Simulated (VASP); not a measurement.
Consider the following.

```
CELL_PARAMETERS angstrom
      3.20630     0.00000     0.00000
      0.00000     3.20630     0.00000
      0.00000     0.00000    24.11652
ATOMIC_POSITIONS crystal
  Hf 0.00000 0.50000 0.36322
  Hf 0.50000 0.00000 0.45409
  Hf 0.00000 0.50000 0.54591
  Hf 0.50000 0.00000 0.63678
  N  0.00000 0.50000 0.45160
  N  0.50000 0.00000 0.35684
  N  0.00000 0.50000 0.64316
  N  0.50000 0.00000 0.54840
```

The numbers are results of PBE GGA, VASP's PBE PAW potentials (set 64) (plane waves; VASP 6.6.1), not measurements. Numerical set-up: PREC = Normal, 450 eV cut-off, 9×9×1 Γ-centred mesh, first-order Methfessel-Paxton smearing of 0.10 eV, potentials Hf_pv N.

Unless said otherwise, spin-orbit coupling is left out, though it shifts the bands of the heavy elements here.

**Question.** Predict the energy per atom (σ→0), band gap (on the k-mesh) with the smallest direct gap where there is one.

**Answer.** 
```yaml
band gap (on the k-mesh): none (metal, semimetal or under 0.01 eV)
energy per atom (σ→0): -1026.0 kJ/mol of atoms
```

Only differences to runs with the same potentials and settings are physical.

The cell is a thin slab with vacuum, built from HfN (rock salt): (100) face.
